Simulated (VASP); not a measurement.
Level of theory: PBE GGA, VASP's PBE PAW potentials (set 64) (plane waves; VASP).

A VASP calculation is set up with these files.

INCAR:
```
SYSTEM = Al
PREC = Accurate
ENCUT = 400
EDIFF = 1E-6
NELM = 100
ALGO = Normal
LREAL = .FALSE.
LASPH = .TRUE.
ISMEAR = 1
SIGMA = 0.5
GGA = PE
LWAVE = .FALSE.
LCHARG = .FALSE.
ISIF = 2
```

### POSCAR
```
Al
2.8236320
  0.0000000000   0.6984387484   0.7156697473
  0.7314689025   0.0000000000   0.7156697473
  0.7314689025   0.6984387484   0.0000000000
Al
1
Cart
  0.0000000000   0.0000000000   0.0000000000
```

KPOINTS:
```
K-points
0
gamma
14 14 14
0 0 0
```

POTCAR, in this order: Al (PBE.64 set). Program: vasp_std.

What VASP printed:

### OSZICAR
```
       N       E                     dE             d eps       ncg     rms          rms(c)
DAV:   1    -0.228946579854E+01   -0.22895E+01   -0.70296E+02  4940   0.245E+02
DAV:   2    -0.374919601393E+01   -0.14597E+01   -0.13650E+01  5725   0.258E+01
DAV:   3    -0.376026660953E+01   -0.11071E-01   -0.11038E-01  5460   0.245E+00
DAV:   4    -0.376029804393E+01   -0.31434E-04   -0.31434E-04  5980   0.128E-01
DAV:   5    -0.376029821907E+01   -0.17514E-06   -0.17372E-06  5620   0.752E-03    0.131E+00
DAV:   6    -0.374724093416E+01    0.13057E-01   -0.16535E-03  5020   0.303E-01    0.760E-01
DAV:   7    -0.373770644362E+01    0.95345E-02   -0.49782E-03  4895   0.489E-01    0.146E-01
DAV:   8    -0.373770315680E+01    0.32868E-05   -0.25413E-05  5360   0.535E-02    0.767E-03
DAV:   9    -0.373770162298E+01    0.15338E-05   -0.10377E-06  5265   0.695E-03    0.117E-03
DAV:  10    -0.373770124011E+01    0.38287E-06   -0.53790E-09  2850   0.787E-04
   1 F= -.37377012E+01 E0= -.37362072E+01  d E =-.448218E-02
```

OUTCAR:
```
------------------------ aborting loop because EDIFF is reached ----------------------------------------
  FORCE on cell =-STRESS in cart. coord.  units (eV):
  Direction    XX          YY          ZZ          XY          YZ          ZX
  --------------------------------------------------------------------------------------
  Total       -0.0455449      0.0720321      0.0182001      0.0000000      0.0000000      0.0000000
  in kB       -4.4326022      7.0104436      1.7713020      0.0000000      0.0000000      0.0000000
  external PRESSURE =       1.4497144 kB  Pullay stress =       0.0000000 kB
  volume of cell :       16.46
      direct lattice vectors                 reciprocal lattice vectors
     0.000000000  1.972134000  2.020788000    -0.242083975  0.253532468  0.247428231
     2.065399000  0.000000000  2.020788000     0.242083975 -0.253532468  0.247428231
     2.065399000  1.972134000  0.000000000     0.242083975  0.253532468 -0.247428231
 POSITION                                       TOTAL-FORCE (eV/Angst)
 -----------------------------------------------------------------------------------
      0.00000      0.00000      0.00000        -0.000000     -0.000000     -0.000000
 -----------------------------------------------------------------------------------
    total drift:                               -0.000000     -0.000000     -0.000000
  FREE ENERGIE OF THE ION-ELECTRON SYSTEM (eV)
  ---------------------------------------------------
  free  energy   TOTEN  =        -3.7377012401 eV

  energy  without entropy=       -3.7332190606  energy(sigma->0) =       -3.73620718
```
(Selected blocks of OUTCAR.)

The compound is Al in the fcc structure. The cell was not relaxed at this level, and its lattice is strained from cubic fcc to face-centred orthorhombic (Fmmm), with its one atom on a lattice point. The run is one of a series of settings (SIGMA = 0.5 against the base run), some of them coarse on purpose.
